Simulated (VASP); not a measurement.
OSZICAR of a VASP run on CdI2 (1T layered):

**OSZICAR**
```
       N       E                     dE             d eps       ncg     rms          rms(c)
DAV:   1     0.162882011165E+03    0.16288E+03   -0.11499E+04   578   0.130E+03
DAV:   2     0.369534050333E+01   -0.15919E+03   -0.15548E+03   690   0.277E+02
DAV:   3    -0.569647953406E+01   -0.93918E+01   -0.93704E+01   672   0.687E+01
DAV:   4    -0.583719622307E+01   -0.14072E+00   -0.14070E+00   905   0.776E+00
DAV:   5    -0.583836264769E+01   -0.11664E-02   -0.11664E-02   723   0.556E-01    0.649E+00
DAV:   6    -0.552486038823E+01    0.31350E+00   -0.70441E-01   605   0.883E+00    0.541E+00
DAV:   7    -0.550028177370E+01    0.24579E-01   -0.23590E-01   672   0.320E+00    0.216E+00
DAV:   8    -0.549990643548E+01    0.37534E-03   -0.29975E-02   629   0.208E+00    0.425E-01
DAV:   9    -0.549979953042E+01    0.10691E-03   -0.30475E-03   707   0.640E-01    0.132E-01
DAV:  10    -0.549982290928E+01   -0.23379E-04   -0.33549E-04   648   0.196E-01    0.354E-02
DAV:  11    -0.549983413220E+01   -0.11223E-04   -0.28787E-05   698   0.485E-02    0.161E-02
DAV:  12    -0.549983477233E+01   -0.64014E-06   -0.20042E-06   620   0.128E-02
   1 F= -.65538553E+01 E0= -.65538553E+01  d E =-.655386E+01
       N       E                     dE             d eps       ncg     rms          rms(c)
DAV:   1    -0.550044960252E+01   -0.61547E-03   -0.14705E-01   588   0.375E+00    0.555E-01
DAV:   2    -0.549511861851E+01    0.53310E-02   -0.13387E-02   585   0.140E+00    0.189E-01
DAV:   3    -0.549435777311E+01    0.76085E-03   -0.18389E-03   628   0.350E-01    0.153E-01
DAV:   4    -0.549424605922E+01    0.11171E-03   -0.20460E-04   647   0.847E-02    0.469E-02
DAV:   5    -0.549423925602E+01    0.68032E-05   -0.55618E-05   659   0.775E-02    0.238E-02
DAV:   6    -0.549424004994E+01   -0.79392E-06   -0.64206E-06   624   0.282E-02
   2 F= -.65543720E+01 E0= -.65543720E+01  d E =-.516669E-03
       N       E                     dE             d eps       ncg     rms          rms(c)
DAV:   1    -0.549279851180E+01    0.14407E-02   -0.26944E-02   589   0.161E+00    0.238E-01
DAV:   2    -0.549182225034E+01    0.97626E-03   -0.24430E-03   585   0.602E-01    0.812E-02
DAV:   3    -0.549168431754E+01    0.13793E-03   -0.33240E-04   636   0.150E-01    0.665E-02
DAV:   4    -0.549166590571E+01    0.18412E-04   -0.38265E-05   647   0.363E-02    0.205E-02
DAV:   5    -0.549166551220E+01    0.39351E-06   -0.10375E-05   612   0.333E-02    0.998E-03
DAV:   6    -0.549166576418E+01   -0.25198E-06   -0.11475E-06   313   0.124E-02
   3 F= -.65544178E+01 E0= -.65544178E+01  d E =-.562495E-03
       N       E                     dE             d eps       ncg     rms          rms(c)
DAV:   1    -0.549089296271E+01    0.77255E-03   -0.42742E-02   581   0.146E+00    0.169E-01
DAV:   2    -0.549061873893E+01    0.27422E-03   -0.21070E-03   680   0.433E-01    0.506E-02
DAV:   3    -0.549055800360E+01    0.60735E-04   -0.13657E-04   727   0.973E-02    0.359E-02
DAV:   4    -0.549054692795E+01    0.11076E-04   -0.18984E-05   633   0.290E-02    0.147E-02
DAV:   5    -0.549054693551E+01   -0.75629E-08   -0.34976E-06   592   0.153E-02
   4 F= -.65548521E+01 E0= -.65548521E+01  d E =-.434337E-03
       N       E                     dE             d eps       ncg     rms          rms(c)
DAV:   1    -0.548937544037E+01    0.11715E-02   -0.78841E-02   579   0.198E+00    0.231E-01
DAV:   2    -0.548887018864E+01    0.50525E-03   -0.38833E-03   672   0.588E-01    0.682E-02
DAV:   3    -0.548875809441E+01    0.11209E-03   -0.25333E-04   727   0.132E-01    0.482E-02
DAV:   4    -0.548873709773E+01    0.20997E-04   -0.34566E-05   633   0.391E-02    0.199E-02
DAV:   5    -0.548873664245E+01    0.45529E-06   -0.64172E-06   654   0.207E-02
   5 F= -.65551500E+01 E0= -.65551500E+01  d E =-.732214E-03
```

Problem. Which electronic solver shows in the log?

Solution. It is blocked Davidson (ALGO = Normal, or the opening steps of other solvers). The INCAR had ALGO = Normal.

Problem. Can the final energy be trusted as converged?

Solution. The calculation finished and met its thresholds. It stopped with EDIFF = 1E-6, NELM = 100, NSW = 60 and EDIFFG = -0.02 after 5 ionic steps (PBE GGA with D4 dispersion, plane waves, VASP's PBE PAW potentials (set 64)).

The compound is CdI2 in the 1T layered structure. This run relaxes it. Symmetry was kept, so distortions that lower it aren't found. The start is the result of an earlier pass.
